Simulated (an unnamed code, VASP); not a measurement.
# P (twisted blue phosphorene bilayer, 87.80 deg): VASP beside the unnamed code

One calculation is typed for both programs; each brings its own data sets. How far apart do they land? The cell is taken from a series of runs on this material, whose earlier steps may have relaxed, scaled, displaced or heated it; both programs get it as it stands.

Main program and level: unnamed code; plane waves, with VASP 6.6.1 beside it; PBE with D3(BJ).

## Step 1: The starting structure

The cell holds 52 atoms: 52 P. Its edges and angles: a = 11.826 Å, b = 11.826 Å, c = 17.960 Å, α = 90.0°, β = 90.0°, γ = 120.0°. It derives from P (blue phosphorene). As first built, before any earlier steps moved the atoms or strained the cell (in the runner's words): blue phosphorene (a = 3.28 A) under blue phosphorene (a = 3.28 A), bilayer, commensurate cell of 13 unit cells a layer, twist 87.80 deg; facing atoms 3.48 A apart;; flat layers, displaced by a Gaussian of 0.01 A. Vacuum lies along c.

## Step 2: VASP: single point, PBE with D3(BJ), pair 1

With cell and atoms fixed, the geometry can't cause a difference; cores, projectors, grids and the points listed under the comparison can.

Lines of VASP's logs that name or quote its potential files are left out.

File INCAR:

```
SYSTEM = P
PREC = Accurate
ENCUT = 400
EDIFF = 1E-06
NELM = 120
ISMEAR = -1
SIGMA = 0.05
LREAL = Auto
ALGO = Normal
GGA = PE
IVDW = 12
NBANDS = 168
LORBIT = 11
LWAVE = .FALSE.
LCHARG = .FALSE.
ISIF = 2
LASPH = .TRUE.
GGA_COMPAT = .FALSE.
EFERMI = MIDGAP
KPAR = 4
```

File POSCAR:

```
P
1.0
   11.8262000000      0.0000000000      0.0000000000
   -5.9131000000     10.2417900000      0.0000000000
    0.0000000000      0.0000000000     17.9600000000
P
52
Direct
    0.1292400000      0.1792900000      0.4016300000
    0.1800700000      0.0508500000      0.3326600000
    0.2036100000      0.4870400000      0.4020700000
    0.2575700000      0.3601200000      0.3336700000
    0.2842700000      0.7973300000      0.4020600000
    0.3338600000      0.6669700000      0.3337100000
    0.3591100000      0.1024000000      0.4021800000
    0.4114800000      0.9758600000      0.3324200000
    0.4370100000      0.4114400000      0.4028200000
    0.4860800000      0.2822600000      0.3330700000
    0.5137800000      0.7167200000      0.4020700000
    0.5650600000      0.5892200000      0.3326800000
    0.5892200000      0.0257200000      0.4026200000
    0.6406600000      0.8975500000      0.3336100000
    0.6672000000      0.3335900000      0.4004700000
    0.7185800000      0.2040300000      0.3329100000
    0.7440100000      0.6416700000      0.4024000000
    0.7968900000      0.5148400000      0.3331500000
    0.8214800000      0.9502100000      0.4016200000
    0.8712900000      0.8206100000      0.3327500000
    0.8982800000      0.2568600000      0.4021300000
    0.9499900000      0.1294800000      0.3326300000
    0.9752300000      0.5637500000      0.4028200000
    0.0250400000      0.4359100000      0.3325400000
    0.0506800000      0.8716100000      0.4017100000
    0.1032700000      0.7433500000      0.3337600000
    0.2565500000      0.8970500000      0.8330200000
    0.2027100000      0.7160900000      0.7647100000
    0.3329000000      0.6665700000      0.8332100000
    0.2833300000      0.4866200000      0.7649200000
    0.5640800000      0.9754200000      0.8342800000
    0.5128300000      0.7966700000      0.7648700000
    0.1791900000      0.1289200000      0.8341400000
    0.1284900000      0.9498500000      0.7650200000
    0.4108100000      0.4354200000      0.8344000000
    0.3582500000      0.2564800000      0.7646400000
    0.6399400000      0.7428200000      0.8331400000
    0.5884100000      0.5632400000      0.7641000000
    0.8704200000      0.0502600000      0.8340200000
    0.8205500000      0.8710000000      0.7649800000
    0.4851500000      0.2033900000      0.8337300000
    0.4361500000      0.0251000000      0.7639900000
    0.7178500000      0.5143100000      0.8337600000
    0.6663300000      0.3331500000      0.7663500000
    0.9491200000      0.8202100000      0.8338900000
    0.8975300000      0.6410400000      0.7644800000
    0.7960100000      0.2816700000      0.8337400000
    0.7430000000      0.1019100000      0.7645200000
    0.0241100000      0.5887100000      0.8342200000
    0.9743100000      0.4109700000      0.7640200000
    0.1023000000      0.3595100000      0.8331700000
    0.0498200000      0.1788000000      0.7651100000
```

File KPOINTS:

```
Automatic mesh
0
Gamma
3 3 1
0 0 0
```

Potentials, in the order of the species: P (PBE family, release 64).

Started as:

```console
$ mpirun -np 8 vasp_std
```

Numbers of over 12 decimals in the logs are rounded to 6 here.

What it wrote:

```text
[banner, memory and clock lines left out]
running    8 mpi-ranks, on    1 nodes
[...]
|                                                                             |
|           W    W    AA    RRRRR   N    N  II  N    N   GGGG   !!!           |
|           W    W   A  A   R    R  NN   N  II  NN   N  G    G  !!!           |
|           W    W  A    A  R    R  N N  N  II  N N  N  G       !!!           |
|           W WW W  AAAAAA  RRRRR   N  N N  II  N  N N  G  GGG   !            |
|           WW  WW  A    A  R   R   N   NN  II  N   NN  G    G                |
|           W    W  A    A  R    R  N    N  II  N    N   GGGG   !!!           |
|                                                                             |
|     For optimal performance we recommend to set                             |
|       NCORE = 2 up to number-of-cores-per-socket                            |
|     NCORE specifies how many cores store one orbital (NPAR=cpu/NCORE).      |
|     This setting can greatly improve the performance of VASP for DFT.       |
|     The default, NCORE=1 might be grossly inefficient on modern             |
|     multi-core architectures or massively parallel machines. Do your        |
|     Unfortunately you need to use the default for GW and RPA                |
|     calculations (for HF NCORE is supported but not extensively tested      |
|     yet).                                                                   |
|                                                                             |

 LDA part: xc-table for (Slater+PW92), standard interpolation
 POSCAR, INCAR and KPOINTS ok, starting setup
[...]
entering main loop
       N       E                     dE             d eps       ncg     rms          rms(c)
DAV:   1     0.141327499467E+04    0.14133E+04   -0.81407E+04  1680   0.981E+02
DAV:   2    -0.103850934733E+03   -0.15171E+04   -0.14664E+04  2248   0.205E+02
DAV:   3    -0.275231571672E+03   -0.17138E+03   -0.16950E+03  2016   0.717E+01
DAV:   4    -0.281351060651E+03   -0.61195E+01   -0.60767E+01  2336   0.149E+01
[...]
DAV:  17    -0.279073628664E+03   -0.20742E-05   -0.10883E-06  1320   0.212E-03    0.215E-03
DAV:  18    -0.279073633545E+03   -0.48814E-05   -0.21637E-06  1320   0.198E-03    0.292E-03
DAV:  19    -0.279073633929E+03   -0.38357E-06   -0.19960E-07  1128   0.109E-03
   1 F= -.29040199E+03 E0= -.29040199E+03  d E =-.288764E-07
```

From OUTCAR (step 2):

```text
 Edisp (eV)  -11.32836

  Total     -12.98480   -12.98667    -4.31680    -0.00067     0.01055    -0.00734
  in kB      -9.56353    -9.56491    -3.17940    -0.00049     0.00777    -0.00540
  external pressure =       -7.44 kB  Pullay stress =        0.00 kB

 POSITION                                       TOTAL-FORCE (eV/Angst)
 -----------------------------------------------------------------------------------
      0.46826      1.83625      7.21327        -0.041310      0.009773     -0.047022
      1.82886      0.52080      5.97457        -0.008709      0.007776      0.086734
     -0.47198      4.98816      7.22118         0.067460      0.019016     -0.047694
      0.91665      3.68827      5.99271         0.001229     -0.008322      0.060664
     -1.35286      8.16609      7.22100        -0.018203     -0.068552     -0.051459
      0.00443      6.83097      5.99343        -0.004422     -0.000151      0.058351
      3.64141      1.04876      7.22315         0.003834      0.013814     -0.101904
     -0.90411      9.99455      5.97026         0.001158     -0.015962      0.114049
      2.73528      4.21388      7.23465         0.000106     -0.026527     -0.106490
      4.07945      2.89085      5.98194         0.019590      0.003227      0.067054
      1.83803      7.34050      7.22118        -0.048534      0.049263     -0.046953
      3.19840      6.03467      5.97493        -0.015967      0.007535      0.107945
      6.81615      0.26342      7.23106         0.027634      0.016473     -0.107994
      2.26927      9.19252      5.99164         0.008745      0.004434      0.059266
[...]
-----------------------------------------------------------------------------------
    total drift:                               -0.000951     -0.000211     -0.000755

  FREE ENERGIE OF THE ION-ELECTRON SYSTEM (eV)
  ---------------------------------------------------
  free  energy   TOTEN  =      -290.4019893531 eV

  energy  without entropy=     -290.4019893242  energy(sigma->0) =     -290.40198934

[... 3 further parts left out ...]
[key lines of the parts left out:]
E-fermi :   0.0149
```

## Step 3: unnamed code: single point, PBE with D3(BJ), pair 1

The unnamed code runs on its default PAW (the set named soft_2) files.

The same cell, functional, mesh and smearing now go to the unnamed code, which takes its cutoff from its data sets.

File input.yaml:

```yaml
crystal:
  lattice:
    - [11.8262, 0.0, 0.0]
    - [-5.9131, 10.24179, 0.0]
    - [0.0, 0.0, 17.96]
  atoms:
    - { symbol: P, position: [0.12924, 0.17929, 0.40163] }
    - { symbol: P, position: [0.18007, 0.05085, 0.33266] }
    - { symbol: P, position: [0.20361, 0.48704, 0.40207] }
    - { symbol: P, position: [0.25757, 0.36012, 0.33367] }
    - { symbol: P, position: [0.28427, 0.79733, 0.40206] }
    - { symbol: P, position: [0.33386, 0.66697, 0.33371] }
    - { symbol: P, position: [0.35911, 0.1024, 0.40218] }
    - { symbol: P, position: [0.41148, 0.97586, 0.33242] }
    - { symbol: P, position: [0.43701, 0.41144, 0.40282] }
    - { symbol: P, position: [0.48608, 0.28226, 0.33307] }
    - { symbol: P, position: [0.51378, 0.71672, 0.40207] }
    - { symbol: P, position: [0.56506, 0.58922, 0.33268] }
    - { symbol: P, position: [0.58922, 0.02572, 0.40262] }
    - { symbol: P, position: [0.64066, 0.89755, 0.33361] }
    - { symbol: P, position: [0.6672, 0.33359, 0.40047] }
    - { symbol: P, position: [0.71858, 0.20403, 0.33291] }
    - { symbol: P, position: [0.74401, 0.64167, 0.4024] }
    - { symbol: P, position: [0.79689, 0.51484, 0.33315] }
    - { symbol: P, position: [0.82148, 0.95021, 0.40162] }
    - { symbol: P, position: [0.87129, 0.82061, 0.33275] }
    - { symbol: P, position: [0.89828, 0.25686, 0.40213] }
    - { symbol: P, position: [0.94999, 0.12948, 0.33263] }
    - { symbol: P, position: [0.97523, 0.56375, 0.40282] }
    - { symbol: P, position: [0.02504, 0.43591, 0.33254] }
    - { symbol: P, position: [0.05068, 0.87161, 0.40171] }
    - { symbol: P, position: [0.10327, 0.74335, 0.33376] }
    - { symbol: P, position: [0.25655, 0.89705, 0.83302] }
    - { symbol: P, position: [0.20271, 0.71609, 0.76471] }
    - { symbol: P, position: [0.3329, 0.66657, 0.83321] }
    - { symbol: P, position: [0.28333, 0.48662, 0.76492] }
    - { symbol: P, position: [0.56408, 0.97542, 0.83428] }
    - { symbol: P, position: [0.51283, 0.79667, 0.76487] }
    - { symbol: P, position: [0.17919, 0.12892, 0.83414] }
    - { symbol: P, position: [0.12849, 0.94985, 0.76502] }
    - { symbol: P, position: [0.41081, 0.43542, 0.8344] }
    - { symbol: P, position: [0.35825, 0.25648, 0.76464] }
    - { symbol: P, position: [0.63994, 0.74282, 0.83314] }
    - { symbol: P, position: [0.58841, 0.56324, 0.7641] }
    - { symbol: P, position: [0.87042, 0.05026, 0.83402] }
    - { symbol: P, position: [0.82055, 0.871, 0.76498] }
    - { symbol: P, position: [0.48515, 0.20339, 0.83373] }
    - { symbol: P, position: [0.43615, 0.0251, 0.76399] }
    - { symbol: P, position: [0.71785, 0.51431, 0.83376] }
    - { symbol: P, position: [0.66633, 0.33315, 0.76635] }
    - { symbol: P, position: [0.94912, 0.82021, 0.83389] }
    - { symbol: P, position: [0.89753, 0.64104, 0.76448] }
    - { symbol: P, position: [0.79601, 0.28167, 0.83374] }
    - { symbol: P, position: [0.743, 0.10191, 0.76452] }
    - { symbol: P, position: [0.02411, 0.58871, 0.83422] }
    - { symbol: P, position: [0.97431, 0.41097, 0.76402] }
    - { symbol: P, position: [0.1023, 0.35951, 0.83317] }
    - { symbol: P, position: [0.04982, 0.1788, 0.76511] }
kpoints:
  mp_grid: { grid: [3, 3, 1] }
hamiltonian:
  xc: pbe
  dispersion: d3bj
scf:
  occupations: { method: fermi_dirac, width: 0.05 }
output:
  forces: true
  eigenvalues: true
```

Started as:

```console
$ dft run input.yaml --threads 4 --pin off --max-ram 15872MiB --backend cpu --events-out ev --progress --plain --runs-dir out
```

What it wrote:

```text
Engine: dft, aarch64-unknown-linux-gnu
Pseudopotentials: kind: paw
Pseudopotential: P, paw, valence charge 5, recommended cutoff 420 eV (normal), P.paw
Functional definition: PBE
  parameter kappa = 0.804
  parameter beta = 0.066725
  exchange = pbe_x(kappa = kappa, mu = beta*pi^2/3)
  correlation = pbe_c(beta = beta)
Crystal: 52 atoms, lattice volume = 2175.341 Å³
Basis set: ecut = 420 eV, 42517 PW (Γ), exchange–correlation on 160×160×250 points (8 copies of the dense FFT grid, shifted against one another)
Bands: 182, of which v1, the nominal top of the filled ones, is band 130 counted from 1 (129 counted from 0)
Symmetry: 1 space group operations
Space group: P1 (ITA 1), of the structure as read, at distance tolerance 1.3e-4 Å
k-points: 5 of 9 (time reversal used)
Non-local potential: P, projectors of the file, l = 0: 2, l = 1: 2, l = 2: 2
PAW form: soft (Blöchl's): semilocal exchange-correlation on the pseudo side does not see the compensation charge
PAW one-centre angular grid: P, 110 points (default); XC on 64 Gauss nodes
Initial density: superposition of atomic densities (neutral atoms: chi_scale 0, normalization atom), corrected by the library's trained network
Initial wavefunctions: pseudopotential atomic-orbital guess
Functional: x = pbe(κ = 0.804, μ = 0.219515), c = pbe(β = 0.066725)
SCF iter   1: F=—  HF=-39305.777265 eV  |F-HF|=—  |Δ(HF+E_count)|=         —  Δρ=2.21e-3  dr2=1.22e-1  ethr=1.77e-3  ⟨swp⟩=9.4  Hψ=5586  notcnv=0  defer=41
preconditioner: auto → Resta (q_TF=auto, 1.915 Å⁻¹)  ε∞=3.2  [insulator: Δε(μ)=1.837 eV  Ē_g=8.741 eV  σ=0.050 eV  W_gap=1.00  n_scr=262 (ndim 8)  ℏωp=12.8 eV  f_vac=0.419  D(μ)=0.00/eV (n_scr^D=0)  ε∞_Penn≈3.2  vacuum switching on, ρ_ref=5.5e-3 e/Å³]
SCF iter   2: F=—  HF=-39305.746788 eV  |F-HF|=—  |Δ(HF+E_count)|=   3.05e-2  Δρ=1.07e-3  dr2=2.72e-2  ethr=4.69e-5  ⟨swp⟩=2.2  Hψ=1624  notcnv=0  defer=99
SCF iter   3: F=—  HF=-39305.741218 eV  |F-HF|=—  |Δ(HF+E_count)|=   5.57e-3  Δρ=1.44e-4  dr2=4.94e-4  ethr=1.05e-5  ⟨swp⟩=2.0  Hψ=1318  notcnv=0  defer=4
automatic band count: iteration 3 solves 157 bands in place of 182: the levels show a gap, and the empty bands left out lie too high to hold charge; the band table lists the bands solved (type scf.n_extra_bands for more)
SCF iter   4: F=—  HF=-39305.741438 eV  |F-HF|=—  |Δ(HF+E_count)|=   2.21e-4  Δρ=6.99e-5  dr2=5.35e-4  ethr=1.90e-7  ⟨swp⟩=3.2  Hψ=1761  notcnv=0  defer=4
SCF iter   5: F=—  HF=-39305.741405 eV  |F-HF|=—  |Δ(HF+E_count)|=   3.36e-5  Δρ=2.85e-5  dr2=5.59e-5  ethr=1.90e-7  ⟨swp⟩=2.0  Hψ=1094  notcnv=0  defer=4
SCF iter   6: F=—  HF=-39305.741350 eV  |F-HF|=—  |Δ(HF+E_count)|=   5.51e-5  Δρ=9.65e-6  dr2=3.26e-6  ethr=2.15e-8  ⟨swp⟩=2.0  Hψ=1094  notcnv=0  defer=4
SCF iter   7: F=—  HF=-39305.741349 eV  |F-HF|=—  |Δ(HF+E_count)|=   6.59e-7  Δρ=3.05e-6  dr2=6.01e-7  ethr=1.25e-9  ⟨swp⟩=3.0  Hψ=1956  notcnv=0  defer=4
SCF iter   8: F=—  HF=-39305.741349 eV  |F-HF|=—  |Δ(HF+E_count)|=   8.80e-9  Δρ=1.36e-6  dr2=1.18e-7  ethr=2.31e-10  ⟨swp⟩=2.0  Hψ=1114  notcnv=0  defer=4
SCF iter   9: F=-39305.741349 eV  HF=-39305.741349 eV  |F-HF|=1.82e-10  |Δ(HF+E_count)|=   1.48e-8  Δρ=3.48e-7  dr2=3.41e-9  ethr=3.85e-11  ⟨swp⟩=13.4  Hψ=3619  notcnv=0
SCF 1 converged in 9 iterations: F = -39305.741349 eV  dr2 = 3.41e-9
  greatest PAW one-centre occupation: 0.818 electrons in one spin orbital (limit 2), on the P atom at site 7 (counted from 0), in its partial waves of l = 0
SCF converged after 9 iterations
Free energy (F): -39305.741349 eV
Harris-Foulkes:  -39305.741349 eV  (|F-HF|=1.82e-10)
Internal energy: -39305.741349 eV  (E = F + TS)
E sigma→0 (E₀):  -39305.741349 eV
Entropy (-TS):   -0.000000 eV (-0.000 meV/atom)
Fermi energy:    0.481100 eV
--- Per-component energies (eV) ---
  E_band       = -1483.802858
  E_kinetic    = 3604.400260
  E_local      = -21836.473048  (includes V_loc(G=0)·N_el)
  E_nonlocal   = 1766.592237
  E_hartree    = 9245.892584
  E_xc         = -3167.357177
  E_vxc        = -3118.338029  (∫ρ·V_xc dr)
  E_paw        = -29605.276252  (= ΣΔE_a)
  E_vpaw       = -391.773253  (= ΣTr[D̂ρ^β])
  E_aug_tail   = 0.000170  (compensation charges beyond the density's cutoff)
  E_ewald      = 697.809981
  E_disp       = -11.330105  (pairwise vdW)
  E_smearing   = -0.000000  (= −TS)
  E_closure    = -0.000000  (closes the sum)
  Σ components = -39305.741349   (vs F -39305.741349, Δ=0.00e0)
--- Forces (eV/Å), atoms counted from 1 ---
  atom   1  P     -0.04112276     0.00936176     0.03803514
  atom   2  P     -0.00818515     0.00707690     0.00105019
  atom   3  P      0.06670492     0.01878391     0.03691916
  atom   4  P      0.00160738    -0.00757350    -0.02369076
  atom   5  P     -0.01833487    -0.06768718     0.03314835
  atom   6  P     -0.00332161     0.00047166    -0.02543086
  atom   7  P      0.00357856     0.01307965    -0.01609568
  atom   8  P      0.00106240    -0.01522392     0.02709433
  atom   9  P      0.00035690    -0.02659665    -0.01939761
  atom  10  P      0.01832984     0.00280834    -0.01736260
  atom  11  P     -0.04793720     0.04890783     0.03803206
  atom  12  P     -0.01531434     0.00714653     0.02094859
  atom  13  P      0.02723041     0.01694946    -0.02090963
  atom  14  P      0.00777485     0.00435856    -0.02473688
  atom  15  P     -0.00298735     0.00084759     0.10987394
  atom  16  P     -0.01244813     0.01296564    -0.01556920
  atom  17  P      0.00911029    -0.00763183    -0.01692857
  atom  18  P     -0.00469741    -0.01786599    -0.01612270
  atom  19  P      0.01500648    -0.03951796     0.03681244
  atom  20  P      0.01609533     0.00428262     0.00296350
  atom  21  P     -0.00779073    -0.00502097    -0.01187188
  atom  22  P     -0.00435229    -0.01525663    -0.00085767
  atom  23  P     -0.02817388     0.01490199    -0.02133049
  atom  24  P      0.00911700     0.00837715     0.02107333
[...]
atom  45  P     -0.01380313     0.00371882     0.00363474
  atom  46  P     -0.01087971    -0.00584293     0.01299356
  atom  47  P     -0.02015103     0.00450778     0.01559432
  atom  48  P     -0.00186311     0.01270288     0.01551811
  atom  49  P      0.00978140     0.00661037    -0.02309569
  atom  50  P     -0.00263785    -0.02796107     0.02165637
  atom  51  P     -0.00075736    -0.00683367     0.02605726
  atom  52  P      0.04001697     0.00680051    -0.03391798
  max |Σ_I F_I| component: 8.74e-6 eV/Å
--- Band table (eV; the first three rows and the last of 5) ---
  k-point 0: bands = [... 126 lower, -0.5049, -0.5035, -0.4865, -0.4627, 2.1023, 2.1029, 2.1179, 2.1214, ... 23 higher]
  k-point 1: bands = [... 126 lower, -0.5535, -0.5330, -0.5135, -0.4904, 1.4193, 1.4196, 1.7895, 1.7898, ... 23 higher]
  k-point 2: bands = [... 126 lower, -0.5537, -0.5331, -0.5130, -0.4898, 1.4191, 1.4195, 1.7896, 1.7898, ... 23 higher]
  k-point 4: bands = [... 126 lower, -0.5544, -0.5335, -0.5135, -0.4900, 1.4192, 1.4196, 1.7896, 1.7897, ... 23 higher]
```

Elapsed: 73 s, on 4 threads of Arm Neoverse V1, shared host; peak memory 6.5 GiB.

The column dr2 measures how far the density is from self-consistency, as an energy; F and HF (Harris–Foulkes) agree once it is small.

## Step 4: Comparison

Known differences besides the potentials themselves: the cutoff is 420 eV in the unnamed code and 400 eV in VASP (PREC = Accurate, projectors in real space). Total energies have different zeros and are not compared.

The two programs side by side:

```
              quantity  unnamed  VASP  difference
gap on the k mesh (eV)   1.882  1.925      -0.043
```

Forces on 7 of the 52 atoms, those with the largest forces and the largest differences (eV/Å; atoms numbered as in POSCAR):

```
atom        unnamed x, y, z           VASP x, y, z
  P8   0.001, -0.015, 0.027   0.001, -0.016, 0.114
 P13   0.027, 0.017, -0.021   0.028, 0.016, -0.108
 P23  -0.028, 0.015, -0.021  -0.028, 0.015, -0.109
 P31  0.001, -0.016, -0.024  0.001, -0.016, -0.111
 P35  -0.015, 0.006, -0.023  -0.016, 0.006, -0.110
 P42   -0.024, 0.019, 0.021   -0.025, 0.019, 0.108
 P50  -0.003, -0.028, 0.022  -0.002, -0.028, 0.109
```

The forces differ by 49 meV/Å r.m.s., which is 99.2 % of the r.m.s. force of 0.050 eV/Å (both taken over all components). A gap on the mesh is an upper bound, since the band edges may lie between its points. Where the cell holds vacuum, a pressure given here is an average over it and none of the material.

(Part 1 of 2 ends here.)

[Lines on the potential files, build, host, timing and source positions are cut from VASP's logs without a mark.]

[Logs are printed without paths, hosts, clocks, repeated set-up lines and the standing remarks that a program may print on its own settings, such as how far it seeks lower states.]

[Hosts, paths, dates, database ids (printed as entryN), source tags and the programs' standing remarks are cut or masked in the printed files.]

[VASP runs that did not converge can be left out without a line of their own.]
